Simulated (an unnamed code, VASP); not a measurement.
# As: VASP beside the unnamed code, part 2 of 2

One calculation is typed for both programs; each brings its own data sets. How far apart do they land? The cell is taken from a series of runs on this material, whose earlier steps may have relaxed, scaled, displaced or heated it; both programs get it as it stands.

VASP 6.6.1 and the unnamed code.

So far: The starting structure; VASP: zone-centre phonons, PBEsol.

### Step 3. The unnamed code: zone-centre phonons, PBEsol

Level of this step: the unnamed code beside VASP: Kohn-Sham DFT, plane waves, PBEsol (unnamed code).

The unnamed code runs on its default PAW (the set named soft_2) files.

The same cell, functional, mesh and smearing now go to the unnamed code, which takes its cutoff from its data sets.

File input.yaml:

```yaml
crystal:
  lattice:
    - [3.543705435, 0.0, 0.0]
    - [-1.7718527175, 3.0689389302, 0.0]
    - [0.0, 0.0, 26.58]
  atoms:
    - { symbol: As, position: [0.3333333333, 0.6666666667, 0.4023617815] }
    - { symbol: As, position: [0.6666666667, 0.3333333333, 0.3500836662] }
  periodic: [true, true, false]
kpoints:
  mp_grid: { grid: [12, 12, 1] }
hamiltonian:
  xc: pbesol
scf:
  occupations: { method: methfessel_paxton, width: 0.05 }
output:
  eigenvalues: true
phonons:
  method: dfpt
  dielectric: true
  qmesh: [2, 2, 1]
  temperatures: { t_max: 1000, t_step: 50 }
  qpath:
    path:
      - [0.0, 0.0, 0.0]
      - [0.5, 0.0, 0.0]
      - [0.33333333, 0.33333333, 0.0]
      - [0.0, 0.0, 0.0]
    npoints: 10
  isolated: true
```

The run is started by

```bash
dft run input.yaml --threads 8 --pin off --max-ram 14336MiB --backend cpu --events-out ev --progress --plain --runs-dir out
```

Numbers of over 12 decimals in the logs are rounded to 6 here.

What it wrote:

```text
Warning: phonons.dielectric: true without phonons.rigid_motions: the static dielectric tensor ε⁰ will be withheld (ε∞, Z* and the rows of modes are given); for a crystal or a slab, whose only rigid motions are the translations, set phonons.rigid_motions: translations
Warning: crystal.symmetry: narrowed to the stabiliser of the run's FFT grids — unitary ops 12 → 6. A phonons.method: dfpt run fills in the rows of the dynamical matrix that it does not solve by its symmetry operations, which is exact only for operations that map its FFT grids onto themselves: filled in by any other, the frequencies could depend on the order in which like atoms are typed, or, by more than the grids' own error, on where the crystal sits among the grids' points. Excluded: 6 operations. The run can therefore solve more perturbations, solve them on more k-points, or both, and cost more. [rest of the remark cut]
Engine: dft, aarch64-unknown-linux-gnu
Pseudopotentials: kind: paw
Pseudopotential: As, paw, valence charge 15, recommended cutoff 420 eV (normal), As.paw
Functional definition: PBEsol
  exchange = pbesol_x
  correlation = pbesol_c
Crystal: 2 atoms, lattice volume = 289.069 Å³
Basis set: ecut = 420 eV, 5579 PW (Γ), exchange–correlation on 48×48×360 points (8 copies of the dense FFT grid, shifted against one another)
Bands: 19, of which v1, the nominal top of the filled ones, is band 15 counted from 1 (14 counted from 0)
Symmetry: 12 space group operations
k-points: 43 of 144 (irreducible under 2 space group operations, time reversal used)
Non-local potential: As, projectors of the file, l = 0: 2, l = 1: 2, l = 2: 3, l = 3: 1
PAW form: soft (Blöchl's): semilocal exchange-correlation on the pseudo side does not see the compensation charge
PAW frozen core: As, regenerated for the run's functional, and the local potential with it (the file was generated under x = pbe(κ = 0.804, μ = 0.219515), c = pbe(β = 0.066725))
PAW one-centre angular grid: As, 590 points (default); XC on 64 Gauss nodes
Initial density: superposition of atomic densities (neutral atoms: chi_scale 0, normalization atom), corrected by the library's trained network
Initial wavefunctions: pseudopotential atomic-orbital guess
Functional: x = pbesol(κ = 0.804, μ = 0.123457), c = pbesol(β = 0.046)
SCF iter   1: F=—  HF=-9625.851066 eV  |F-HF|=—  |Δ(HF+E_count)|=         —  Δρ=1.06e-3  dr2=3.77e-3  ethr=1.77e-3  ⟨swp⟩=10.4  Hψ=5479  notcnv=0
preconditioner: auto → none  [insulator: Δε(μ)=1.482 eV  Ē_g=9.587 eV  σ=0.050 eV  W_gap=1.00  n_scr=14 (ndim 8)  ℏωp=6.9 eV  f_vac=0.796  D(μ)=-0.00/eV (n_scr^D=0)  ε∞_Penn≈1.5]
SCF iter   2: F=—  HF=-9625.849219 eV  |F-HF|=—  |Δ(HF+E_count)|=   1.85e-3  S|Δr|=    0.00e0  Δρ=4.72e-4  dr2=5.73e-4  ethr=1.26e-5  ⟨swp⟩=3.9  Hψ=2414  notcnv=0
SCF iter   3: F=—  HF=-9625.849466 eV  |F-HF|=—  |Δ(HF+E_count)|=   2.47e-4  S|Δr|=    0.00e0  Δρ=1.03e-4  dr2=1.67e-5  ethr=1.91e-6  ⟨swp⟩=2.5  Hψ=1642  notcnv=0
SCF iter   4: F=—  HF=-9625.849481 eV  |F-HF|=—  |Δ(HF+E_count)|=   1.52e-5  S|Δr|=    0.00e0  Δρ=3.87e-5  dr2=5.88e-6  ethr=5.56e-8  ⟨swp⟩=3.0  Hψ=1712  notcnv=0
SCF iter   5: F=—  HF=-9625.849479 eV  |F-HF|=—  |Δ(HF+E_count)|=   2.34e-6  S|Δr|=    0.00e0  Δρ=7.71e-6  dr2=1.58e-7  ethr=1.96e-8  ⟨swp⟩=3.0  Hψ=1660  notcnv=0
SCF iter   6: F=—  HF=-9625.849483 eV  |F-HF|=—  |Δ(HF+E_count)|=   4.59e-6  S|Δr|=    0.00e0  Δρ=2.67e-6  dr2=3.49e-8  ethr=5.26e-10  ⟨swp⟩=3.0  Hψ=1734  notcnv=0
SCF iter   7: F=—  HF=-9625.849483 eV  |F-HF|=—  |Δ(HF+E_count)|=   1.92e-8  S|Δr|=    0.00e0  Δρ=7.00e-7  dr2=1.39e-9  ethr=1.16e-10  ⟨swp⟩=3.0  Hψ=1619  notcnv=0
SCF iter   8: F=-9625.849483 eV  HF=-9625.849483 eV  |F-HF|=7.28e-12  |Δ(HF+E_count)|=  8.06e-10  S|Δr|=    0.00e0  Δρ=6.81e-8  dr2=2.27e-11  ethr=1.00e-12  ⟨swp⟩=10.3  Hψ=6482  notcnv=0
SCF 1 converged in 8 iterations: F = -9625.849483 eV  dr2 = 2.27e-11
  greatest PAW one-centre occupation: 0.999 electrons in one spin orbital (limit 2), on the As atom at site 1 (counted from 0), in its partial waves of l = 2
DFPT response loops at Γ: preconditioner auto → none (the input reference at scf.mixing.eps_inf says where Resta's filter doesn't serve); β = 0.50; Broyden in place of MSR1
── the response to a field inside a basis, on 14×14×1 k-points: an SCF that follows is theirs, and a resumed run solves both again ──
Bands: 16, of which v1, the nominal top of the filled ones, is band 15 counted from 1 (14 counted from 0)
k-points: 56 of 196 (irreducible under 2 space group operations, time reversal used)
Initial density: handed on by an earlier stage of this run
Initial wavefunctions: pseudopotential atomic-orbital guess (no wavefunctions were taken with the density)
Eigensolver: Dense (56 Hₖ)
SCF iter   1: F=—  HF=-9625.847523 eV  |F-HF|=—  |Δ(HF+E_count)|=         —  Δρ=3.30e-5  dr2=1.28e-6  ethr=1.00e-1
preconditioner: auto → none  [insulator: Δε(μ)=1.516 eV  Ē_g=7.692 eV  σ=0.050 eV  W_gap=1.00  n_scr=14 (ndim 8)  ℏωp=6.9 eV  f_vac=0.794  D(μ)=-0.00/eV (n_scr^D=0)  ε∞_Penn≈1.8]
SCF iter   2: F=—  HF=-9625.847523 eV  |F-HF|=—  |Δ(HF+E_count)|=   1.81e-7  S|Δr|=    0.00e0  Δρ=1.89e-5  dr2=4.58e-7  ethr=4.26e-9
SCF iter   3: F=-9625.847523 eV  HF=-9625.847523 eV  |F-HF|=1.24e-8  |Δ(HF+E_count)|=   2.61e-7  S|Δr|=    0.00e0  Δρ=4.92e-6  dr2=3.20e-8  ethr=1.53e-9
SCF 1 converged in 3 iterations: F = -9625.847523 eV  dr2 = 3.20e-8
  greatest PAW one-centre occupation: 0.999 electrons in one spin orbital (limit 2), on the As atom at site 0 (counted from 0), in its partial waves of l = 2
DFPT response loops at Γ: mixed as the last ones told, above
NSCF: frozen V_eff on 19 k-points
WARN: eigensolver did not converge in 12 slots of this pass, the one above among them; of largest residual over every band (k=16): 1 band(s) unlocked (lowest unlocked band 18, counted from 0; max residual 2.31e-3 eV among the unlocked bands, 2.31e-3 eV over every band); of lowest unlocked band (k=0): band 18
NSCF: frozen V_eff on 86 k-points
DFPT response loops at q = (0, -0.5, 0) (fractional): mixed as the last ones told, above
SCF converged after 8 iterations
Stability not checked: this state was not tested for a lower state beside it, because cold or Methfessel-Paxton smearing, or corrected tetrahedra, fill the levels in a way that the test cannot read (fill_not_monotonic; see scf.lower_state_search)
Free energy (F): -9625.849483 eV
Harris-Foulkes:  -9625.849483 eV  (|F-HF|=7.28e-12)
Internal energy: -9625.849483 eV  (E = F + TS)
E sigma→0 (E₀):  -9625.849483 eV
Fermi energy:    -4.559685 eV
Step filling:    the computed levels leave a gap of 1.4819 eV = 29.6 smearing widths at the electron count; against every level under it full and every level over it empty, smearing changes F+E_penalty+E_count by +2.83e-96 meV and its σ→0 estimate by -3.08e-94 meV
--- Per-component energies (eV) ---
  E_band       = -916.817339
  E_kinetic    = 204.947897
  E_local      = -45980.369850  (includes V_loc(G=0)·N_el)
  E_nonlocal   = -1336.802737
  E_hartree    = 22944.404065
  E_xc         = -156.719826
  E_vxc        = -157.429412  (∫ρ·V_xc dr)
  E_paw        = -3584.834565  (= ΣΔE_a)
  E_vpaw       = 464.028372  (= ΣTr[D̂ρ^β])
  E_aug_tail   = 0.000014  (compensation charges beyond the density's cutoff)
  E_ewald      = 18281.592662
  E_core_change = 1.932857  (= ΣΔE_core)
  E_smearing   = 0.000000  (= −TS)
  E_closure    = 0.000000  (closes the sum)
  Σ components = -9625.849483   (vs F -9625.849483, Δ=0.00e0)
--- Band table (eV; the first three rows and the last of 43) ---
  k-point 0: bands = [... 11 lower, -12.6677, -6.0693, -5.2997, -5.2997, -3.2108, -1.7575, -1.7575, -0.4721]
  k-point 1: bands = [... 11 lower, -12.6428, -6.2464, -6.0171, -5.5234, -2.6132, -1.8462 (-1.8462°), -1.5308, -0.3298]
  k-point 2: bands = [... 11 lower, -12.6161, -7.6665, -6.0144, -5.8969, -3.0651, -1.0952 (-1.0952°), -1.0915, 0.0189]
  k-point 42: bands = [... 11 lower, -14.1197, -9.3029, -8.4852, -6.4919, -2.8354, -1.8899, -0.3021, 2.2126]
  ° read free of the cell's end (the report's vacuum.weakly_bound_levels)
--- Phonons (Γ-DFPT): 4 representative perturbations + reference, on 43 of 144 k-points (Σ response iterations 15) ---
  ASR residual: 8.007e-5 → 0.000e0 eV/Å²; symmetrization residual: 3.316e-6 eV/Å²
  The last average, over the group as it would stand without the narrowing to the FFT grids, took up to 3.553e-15 eV/Å² of the zone centre's force constants
  ASR residual per site (eV/Å²): 8.01e-5 6.50e-5
  Γ frequencies (cm⁻¹): 0.00 0.00 0.00 243.20 243.20 311.28
  ε∞ (high-frequency dielectric tensor):
        3.246108     0.000000     0.000000
        0.000000     3.246108    -0.000000
        0.000000    -0.000000     1.150626
  α∞ (the layer's polarisability for a field applied outside it; Å, Gaussian; ε∞ is over the cell's 26.580 Å):
        4.750898     0.000000     0.000000
        0.000000     4.750898    -0.000000
        0.000000    -0.000000     0.318598
  ε⁰ (static dielectric tensor): not given — the deck does not say what the cell's rigid motions are, and on a molecule in a box or a wire the rigid rotations would enter the sum over the modes at Γ. For a crystal or a slab, whose only rigid motions are the translations, set phonons.rigid_motions: translations.
  Born effective charges Z* (e; rows j = field, columns β = displacement):
    site 0:
         0.00000    0.00000    0.00000
         0.00000    0.00000   -0.00000
         0.00000   -0.00000    0.00000
    site 1:
        -0.00000   -0.00000   -0.00000
        -0.00000    0.00000    0.00000
        -0.00000    0.00000    0.00000
  Z* charge neutrality: 7.790e-3 e pre-enforcement
  solved inside a basis spanned on kpoints, on 14×14×1 k-points, its susceptibility summed on 18×18×1: ε∞ is read to err by 1.3e-2, Z* by 2.1e-2 e (field_mesh: kpoints solves on kpoints)
  optical modes at Γ without the LO–TO term, one row a degenerate level:
      ω (cm⁻¹)  modes    IR ((D/Å)²/amu)
        243.20      2             0.0000
        311.28      1             0.0000
--- Phonons (arbitrary-q DFPT): 2 irreducible q on the 2×2×1 mesh ---
  q = [0.0000, 0.0000, 0.0000] (star 1, of the zone-centre solve; hermiticity 4.64e-7, symmetrization 3.15e-8, taken by the last average 2.66e-16): -0.00 -0.00 -0.00 243.20 243.20 311.28
  q = [0.0000, -0.5000, 0.0000] (star 3, 6 solved perturbations on 43 of 144 k-point pairs; hermiticity 2.61e-5, symmetrization 8.25e-6, taken by the last average 5.25e-7): 62.53 71.83 96.41 227.85 236.34 272.61
  sum rule: each row above includes the acoustic sum rule's correction from the zone centre's row sums; it moved no ω² by more than (0.54 cm⁻¹)²
  mesh force constants: q→R imaginary residual 1.88e-17; ASR residual 8.007e-5 → 0.000e0 eV/Å²; symmetrization residual 1.066e-14 eV/Å²
  interpolated dispersion: 31 rows × 6 modes
  density of states and harmonic sums: on the 20×20×1 q-mesh, interpolated from the force constants of a 2×2×1 supercell (no non-analytic term)
  largest difference from the sums on the solved wave vectors: F 1.57e-1 eV, S 2.00e-4 and C_V 4.47e-5 eV/K
  zero-point energy: 0.057833 eV/cell   skipped modes (ω ≤ 0): 15, of them read as no rigid motion or as one in doubt: 12 (2.400e-1 modes/cell left out, lowest -19.71 cm⁻¹)   left out of the sums: 4.13e-2 of the cell's modes: C_V's classical limit lies that fraction below 3 k_B per atom; for a crystal, a wire or a layer, F and S can be off by more, and a phonons.interpolated_qmesh denser along its periods is the remedy for the sampling
```

Elapsed: 43 s, on 8 threads of Arm Neoverse V2, shared host.

The column dr2 measures how far the density is from self-consistency, as an energy; F and HF (Harris–Foulkes) agree once it is small.

### Step 4. Comparison

Known differences besides the potentials themselves: the unnamed code cuts the interaction across the vacuum, VASP repeats the sheet without a dipole correction; VASP's run holds the zone centre alone; VASP's response is taken on the typed mesh, the unnamed code refines its own for the field response alone; the data sets hold 30 valence electrons in the unnamed code (on its default PAW (the set named soft_2) files) and 10 in VASP; the cutoff is 420 eV in the unnamed code and 500 eV in VASP; the unnamed code makes its cores anew for this functional, VASP keeps those of its PBE data sets. Total energies have different zeros and are not compared.

Both answers:

| quantity | unnamed code | VASP | difference |
| --- | --- | --- | --- |
| optical mode 1 to 2 (cm⁻¹) | 243.2 | 246.6 | -1.37 % |
| optical mode 3 (cm⁻¹) | 311.3 | 315.1 | -1.21 % |

Not compared: the dielectric constant (it scales with the vacuum, whose height the programs need not share). Modes are paired by rising frequency, not by their patterns, so a pair may set unlike modes beside each other; they are those without the splitting of longitudinal modes. Where the cell holds vacuum, a pressure given here is an average over it and none of the material.

### Step 5. What came out

| Item | Value |
| --- | --- |
| r.m.s. difference of the optical zone-centre modes, each program's sorted by frequency (zone-centre phonons, PBEsol) | 3.5 cm⁻¹ |
| difference in optical mode 1 to 2 (zone-centre phonons, PBEsol) | -1.4 % |

The r.m.s. difference of the optical zone-centre modes, each program's sorted by frequency is 3.5 cm⁻¹ (zone-centre phonons, PBEsol). The data sets hold unlike numbers of valence electrons (30 in the unnamed code and 10 in VASP), so part of the differences may come from the potentials. Among the rows given in per cent, the largest difference of the zone-centre phonons, PBEsol pair is in optical mode 1 to 2, -1.4 %. How closely two codes agree says nothing of how well the functional describes the real material.

[Lines on the potential files, build, host, timing and source positions are cut from VASP's logs without a mark.]

[Logs are printed without paths, hosts, clocks, repeated set-up lines and the standing remarks that a program may print on its own settings, such as how far it seeks lower states.]

[Hosts, paths, dates, database ids (printed as entryN), source tags and the programs' standing remarks are cut or masked in the printed files.]

[VASP runs that did not converge can be left out without a line of their own.]
